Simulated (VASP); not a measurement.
# Si (a cell with a defect) in VASP: single point with PBE

Aim: the single point of Si (a cell with a defect) with PBE.

All numbers are computed with VASP 6.6.1; they aren't measurements. Logs are shortened: lines on timing, memory, paths and dates and some standing lists are left out, and cuts for length are marked.

**1. The cell of the first run**

The cell holds a defect, 17 atoms: a = 7.679 Å, b = 7.679 Å, c = 7.679 Å, α = 60.00°, β = 60.00°, γ = 60.00°.

**2. Single point, PBE**

Contents of INCAR:

```
SYSTEM = Si
PREC = Accurate
ENCUT = 520
EDIFF = 1E-6
ISMEAR = 0
SIGMA = 0.02
LREAL = Auto
LASPH = .TRUE.
NELM = 60
ALGO = Normal
ISIF = 2
LWAVE = .FALSE.
LCHARG = .FALSE.
GGA = PE
NBANDS = 48
```

Contents of KPOINTS:

```
regular mesh
0
G
  2 2 2
  0 0 0
```

Contents of POSCAR:

```
Si
1.0
    0.0000000000      5.4300000000      5.4300000000
    5.4300000000      0.0000000000      5.4300000000
    5.4300000000      5.4300000000      0.0000000000
Si
17
Direct
   -0.0026458564     -0.0019813996     -0.0106513812
    0.1457553407      0.1463899632      0.0617181400
    0.0191370166      0.0198355433      0.4413130755
    0.1148937385      0.1158594843      0.6176016575
   -0.0026112339      0.5155189687     -0.0107593002
    0.1097419890      0.6274397790      0.1355143646
   -0.0264842541      0.5096197974      0.5072398711
    0.1150671271      0.6517183241      0.6175286372
    0.5148773481     -0.0019666667     -0.0107508287
    0.6268105893      0.1102625230      0.1355897790
    0.5088670350     -0.0257861878      0.5072674033
    0.6511445672      0.1157867403      0.6175948435
    0.4790169429      0.4795294659      0.0621779006
    0.6268847145      0.6275532228      0.1355405157
    0.5090515654      0.5098725599      0.5071944751
    0.6053503683      0.6060564457      0.6827929098
    0.3121001842      0.3124500921      0.5632469613
```

Potentials or basis: VASP PAW PBE potentials, release 64 (Si).

The run is started by

```sh
$ cat potpaw_PBE.64/Si/POTCAR > POTCAR
$ mpirun -np 1 vasp_std > vasp.out
```

OUTCAR:

```text
SYSTEM = Si
   PREC = Accurate
   ENCUT = 520
   EDIFF = 1E-6
   ISMEAR = 0
   LREAL = Auto
   LASPH = .TRUE.
   NELM = 60
   ISIF = 2
   GGA = PE

 ion  position               nearest neighbor table
   1  0.997  0.998  0.989-  10 2.33   6 2.33   4 2.33   2 2.34
   2  0.146  0.146  0.062-   9 2.34   5 2.34   1 2.34   3 2.38  17 3.13
   3  0.019  0.020  0.441-  12 2.33   4 2.34   8 2.34   2 2.38
   4  0.115  0.116  0.618-   1 2.33   3 2.34  17 2.40   7 2.47  11 2.47
   5  0.997  0.516  0.989-  14 2.33   6 2.33   8 2.33   2 2.34
   6  0.110  0.627  0.136-   5 2.33   1 2.33   7 2.33  13 2.34
   7  0.974  0.510  0.507-   6 2.33  16 2.33  17 2.40   4 2.47   8 2.47
   8  0.115  0.652  0.618-   5 2.33   3 2.34  17 2.40   7 2.47  15 2.47
   9  0.515  0.998  0.989-  14 2.33  10 2.33  12 2.33   2 2.34
  10  0.627  0.110  0.136-   9 2.33   1 2.33  11 2.33  13 2.34
  11  0.509  0.974  0.507-  10 2.33  16 2.33  17 2.40   4 2.47  12 2.48
  12  0.651  0.116  0.618-   9 2.33   3 2.33  17 2.40  15 2.47  11 2.48
  13  0.479  0.480  0.062-  14 2.34  10 2.34   6 2.34  16 2.38  17 3.14
  14  0.627  0.628  0.136-   9 2.33   5 2.33  15 2.33  13 2.34
  15  0.509  0.510  0.507-  14 2.33  16 2.33  17 2.40   8 2.47  12 2.47
  16  0.605  0.606  0.683-  15 2.33  11 2.33   7 2.33  13 2.38
  17  0.312  0.312  0.563-  11 2.40  12 2.40  15 2.40   8 2.40   7 2.40   4 2.40   2 3.13  13 3.14

  LATTYP: Found a face centered cubic cell.
 ALAT       =    10.8600000000

  Lattice vectors:

 A1 = (   0.0000000000,   5.4300000000,   5.4300000000)
 A2 = (   5.4300000000,   0.0000000000,   5.4300000000)
 A3 = (   5.4300000000,   5.4300000000,   0.0000000000)

Analysis of symmetry for initial positions (statically):
=====================================================================
 Subroutine PRICEL returns:
 Original cell was already a primitive cell.

 Routine SETGRP: Setting up the symmetry group for a
 face centered cubic supercell.

 Subroutine GETGRP returns: Found  1 space group operations
 (whereof  1 operations were pure point group operations)
 out of a pool of 48 trial point group operations.

The static configuration has the point symmetry C_1 .

Analysis of symmetry for dynamics (positions and initial velocities):
=====================================================================
 Subroutine PRICEL returns:
 Original cell was already a primitive cell.

 Routine SETGRP: Setting up the symmetry group for a
 face centered cubic supercell.

 Subroutine GETGRP returns: Found  1 space group operations
 (whereof  1 operations were pure point group operations)
 out of a pool of 48 trial point group operations.

The dynamic configuration has the point symmetry C_1 .

 Subroutine INISYM returns: Found  1 space group operations
 (whereof  1 operations are pure point group operations),
 and found     1 'primitive' translations

----------------------------------------------------------------------------------------

                                     Primitive cell

  volume of cell :     320.2060

  direct lattice vectors                    reciprocal lattice vectors
     0.000000000  5.430000000  5.430000000    -0.092081031  0.092081031  0.092081031
     5.430000000  0.000000000  5.430000000     0.092081031 -0.092081031  0.092081031
     5.430000000  5.430000000  0.000000000     0.092081031  0.092081031 -0.092081031

  length of vectors
     7.679179644  7.679179644  7.679179644     0.159489025  0.159489025  0.159489025

  position of ions in fractional coordinates (direct lattice)
     0.997354144  0.998018600  0.989348619
     0.145755341  0.146389963  0.061718140
     0.019137017  0.019835543  0.441313075
     0.114893739  0.115859484  0.617601658
     0.997388766  0.515518969  0.989240700
     0.109741989  0.627439779  0.135514365
[... 9 lines left out ...]
     0.605350368  0.606056446  0.682792910
     0.312100184  0.312450092  0.563246961

  ion indices of the primitive-cell ions
   primitive index   ion index
                 1           1
                 2           2
                 3           3
                 4           4
                 5           5
                 6           6
[... 9 lines left out ...]
                16          16
                17          17

----------------------------------------------------------------------------------------

 KPOINTS: regular mesh

Automatic generation of k-mesh.
 Grid dimensions read from file:
 generate k-points for:    2    2    2

 Generating k-lattice:

  Cartesian coordinates                     Fractional coordinates (reciprocal lattice)
    -0.046040516  0.046040516  0.046040516     0.500000000  0.000000000  0.000000000
     0.046040516 -0.046040516  0.046040516     0.000000000  0.500000000  0.000000000
     0.046040516  0.046040516 -0.046040516     0.000000000  0.000000000  0.500000000

  Length of vectors
     0.079744512  0.079744512  0.079744512

  Shift w.r.t. Gamma in fractional coordinates (k-lattice)
     0.000000000  0.000000000  0.000000000

 Subroutine IBZKPT returns following result:
 ===========================================

 Found      8 irreducible k-points:

 Following reciprocal coordinates:
            Coordinates               Weight
  0.000000  0.000000  0.000000      1.000000
  0.500000  0.000000  0.000000      1.000000
  0.000000  0.500000  0.000000      1.000000
  0.000000  0.000000  0.500000      1.000000
  0.500000  0.500000  0.500000      1.000000
  0.500000  0.500000  0.000000      1.000000
  0.000000  0.500000  0.500000      1.000000
  0.500000  0.000000  0.500000      1.000000
   k-points           NKPTS =      8   k-points in BZ     NKDIM =      8   number of bands    NBANDS=     48
   number of dos      NEDOS =    301   number of ions     NIONS =     17
   total plane-waves  NPLWV = 216000
   dimension x,y,z NGX =    60 NGY =   60 NGZ =   60
   dimension x,y,z NGXF=   120 NGYF=  120 NGZF=  120
   ions per type =              17
   NGX,Y,Z   is equivalent  to a cutoff of  12.99, 12.99, 12.99 a.u.
   NGXF,Y,Z  is equivalent  to a cutoff of  25.98, 25.98, 25.98 a.u.
 SYSTEM =  Si
   PREC   = accura    normal or accurate (medium, high low for compatibility)
   ISTART =      0    job   : 0-new  1-cont  2-samecut
   ICHARG =      2    charge: 1-file 2-atom 10-const
   ISPIN  =      1    spin polarized calculation?
   LNONCOLLINEAR =      F non collinear calculations
   LSORBIT =      F    spin-orbit coupling
   LASPH  =      T    aspherical Exc in radial PAW
   ENCUT  =  520.0 eV  38.22 Ry    6.18 a.u.  14.28 14.28 14.28*2*pi/ulx,y,z
   NELM   =     60;   NELMIN=  2; NELMDL= -5     # of ELM steps
   EDIFF  = 0.1E-05   stopping-criterion for ELM
   LREAL  =      T    real-space projection
   EDIFFG = 0.1E-04   stopping-criterion for IOM
   NSW    =      0    number of steps for IOM
   IBRION =     -1    ionic relax: 0-MD 1-quasi-New 2-CG
   NFREE  =      0    steps in history (QN), initial steepest desc. (CG)
   ISIF   =      2    stress and relaxation
   ISYM   =      2    0-nonsym 1-usesym 2-fastsym
   POTIM  = 0.5000    time-step for ionic-motion
   TEBEG  =    0.0;   TEEND  =   0.0 temperature during run
   PSTRESS=    0.0 pullay stress
   NELECT =      68.0000    total number of electrons
   NUPDOWN=      -1.0000    fix difference up-down
   EMIN   =  10.00;   EMAX   =-10.00  energy-range for DOS
   EFERMI =   0.00;   METHOD = LEGACY
   ISMEAR =     0;   SIGMA  =   0.02  broadening in eV -4-tet -1-fermi 0-gaus
   EFERMI_NEDOS =   21; number of points for ismear=-14 and -15
   IALGO  =     38    algorithm
   IMIX   =      4    mixing-type and parameters
     AMIX     =   0.40;   BMIX     =  1.00
     AMIX_MAG =   1.60;   BMIX_MAG =  1.00
  volume/ion in A,a.u.               =      18.84       127.11
  Fermi-wavevector in a.u.,A,eV,Ry     =   0.976715  1.845724 12.979587  0.953973
  Thomas-Fermi vector in A             =   2.107356
   LORBIT       =      0    0 simple, 1 ext, 2 COOP (PROOUT), +10 PAW based schemes
   GGA     = PE    functional components
   LHFCALC =     F    Hartree Fock is set to
   AEXX    =    0.0000 exact exchange contribution
   IVDW    =     0    specifies the selected vdW correction
   LEPSILON=     F    determine dielectric tensor
   LRPA    =     F    only Hartree local field effects (RPA)
 non-spin polarized calculation
 Gauss-broadening in eV      SIGMA  =   0.02
  energy-cutoff  :      520.00
  volume of cell :      320.21
 maximum number of plane-waves:      8646
 NGX is ok and might be reduce to    60
   NGX = 29   NGY = 29   NGZ = 29

 number of electron      68.0000000 magnetization

 Free energy of the ion-electron system (eV)
  ---------------------------------------------------
  ext. energy  EPLUGINS =         0.00000000
  ---------------------------------------------------
  free energy    TOTEN  =       -87.68271356 eV

  energy without entropy =      -87.68267720  energy(sigma->0) =      -87.68269538

 E-fermi :   6.6919     XC(G=0):  -9.6936

 val. band max:        6.6500188978   @ k =   0.0000   0.0000   0.5000
 cond. band min:       6.7355122820   @ k =   0.0000   0.0000   0.0000
 fundamental gap:      0.0854933841
 Fermi energy:         6.6918675516

 k-point     1 :       0.0000    0.0000    0.0000
  band No.  band energies     occupation
      1      -6.2136      2.00000
      2      -3.8665      2.00000
      3      -3.6364      2.00000
      4      -3.6359      2.00000
      5      -3.3601      2.00000
      6      -2.5168      2.00000
[... 38 lines left out ...]
     45       8.7330      0.00000
     46       8.8411      0.00000

 k-point     2 :       0.5000    0.0000    0.0000
  band No.  band energies     occupation
      1      -5.7352      2.00000
      2      -5.0003      2.00000
      3      -3.5689      2.00000
      4      -3.4465      2.00000
      5      -3.1826      2.00000
      6      -3.0133      2.00000
[... 286 lines left out ...]
 k-point     8 :       0.5000    0.0000    0.5000
  band No.  band energies     occupation
      1      -5.6074      2.00000
      2      -4.6947      2.00000
      3      -4.0718      2.00000
      4      -3.8828      2.00000
      5      -3.7838      2.00000
      6      -3.5897      2.00000
[... 38 lines left out ...]
     45      10.3842      0.00000
     46      10.4228      0.00000
 [bands above 46 left out]

------------------------ aborting loop because EDIFF is reached ----------------------------------------

  FORCE on cell =-STRESS in cart. coord.  units (eV):
  Direction    XX          YY          ZZ          XY          YZ          ZX
  --------------------------------------------------------------------------------------
  -------------------------------------------------------------------------------------
  Total        9.1603506      9.1481270      9.1334137     -0.8184690      0.8012028      0.8043363
  in kB       45.8345733     45.7734116     45.6997926     -4.0952774      4.0088846      4.0245635
  external PRESSURE =      45.7692592 kB  Pullay stress =       0.0000000 kB

 VOLUME and BASIS-vectors are now :
 -----------------------------------------------------------------------------
  energy-cutoff  :      520.00
  volume of cell :      320.21
      direct lattice vectors                 reciprocal lattice vectors
     0.000000000  5.430000000  5.430000000    -0.092081031  0.092081031  0.092081031
     5.430000000  0.000000000  5.430000000     0.092081031 -0.092081031  0.092081031
     5.430000000  5.430000000  0.000000000     0.092081031  0.092081031 -0.092081031

 POSITION                                       TOTAL-FORCE (eV/Angst)
 -----------------------------------------------------------------------------------
     10.79140     10.78780     10.83487         0.003946      0.006242     -0.000047
      1.13003      1.12658      1.58635        -0.005121     -0.007715      0.001481
      2.50404      2.50024      0.21162         0.000952      0.004665     -0.001158
      3.98269      3.97745      1.25299        -0.001741      0.003692     -0.002558
      8.17084     10.78740      8.21509        -0.000043      0.008181     -0.004263
      4.14284      1.33174      4.00290        -0.003962      0.000983      0.006340
[... 9 lines left out ...]
      6.99845      6.99462      6.57794        -0.000490      0.001867      0.002162
      4.75503      4.75314      3.39131         0.005542     -0.008671     -0.006759
 -----------------------------------------------------------------------------------
    total drift:                                0.001876      0.007446     -0.003906

  FREE ENERGIE OF THE ION-ELECTRON SYSTEM (eV)
  ---------------------------------------------------
  free  energy   TOTEN  =       -87.6827135641 eV

  energy  without entropy=      -87.6826771959  energy(sigma->0) =      -87.68269538
```

Run time: 6.8 min. Hardware: 1 thread of AMD EPYC 7R43 (Zen 3), shared host; peak memory 0.42 GiB.

Results:

| Property | Result |
| --- | --- |
| Free energy | -87.6827 eV |
| Pressure | 4.6 GPa |
| Largest force | 0.012 eV/Å |
| Band gap on the k mesh | 0.09 eV |

Forces on the atoms (eV/Å):
```
Si   0.004  0.006  0.000
Si  -0.005 -0.008  0.001
Si   0.001  0.005 -0.001
Si  -0.002  0.004 -0.003
Si   0.000  0.008 -0.004
Si  -0.004  0.001  0.006
Si  -0.002 -0.001  0.008
Si   0.006 -0.004  0.002
Si   0.009  0.000 -0.006
Si   0.002 -0.004  0.008
Si  -0.002  0.002  0.004
Si  -0.005  0.003  0.001
Si   0.003  0.001 -0.006
Si  -0.008 -0.006 -0.003
Si  -0.004 -0.001 -0.002
Si   0.000  0.002  0.002
Si   0.006 -0.009 -0.007
```

Levels at points of the mesh, in eV from the valence-band top:
```
           k point  band 32  band 33  band 34  band 35  band 36  band 37
(0.00, 0.00, 0.00)    -0.57    -0.57    -0.39     0.09     0.09     0.41
(0.50, 0.00, 0.00)    -1.24    -0.72    -0.22     0.39     0.74     1.06
(0.00, 0.50, 0.00)    -1.24    -0.72    -0.22     0.39     0.74     1.06
(0.00, 0.00, 0.50)    -1.15    -1.15     0.00     0.52     0.53     1.36
(0.50, 0.50, 0.50)    -1.24    -0.72    -0.22     0.39     0.74     1.06
(0.50, 0.50, 0.00)    -1.59    -0.30    -0.16     0.60     1.58     1.60
(0.00, 0.50, 0.50)    -1.59    -0.31    -0.16     0.60     1.58     1.60
(0.50, 0.00, 0.50)    -1.59    -0.30    -0.16     0.60     1.58     1.60
```

Caveat: the k points lie up to 0.50 Å⁻¹ apart.
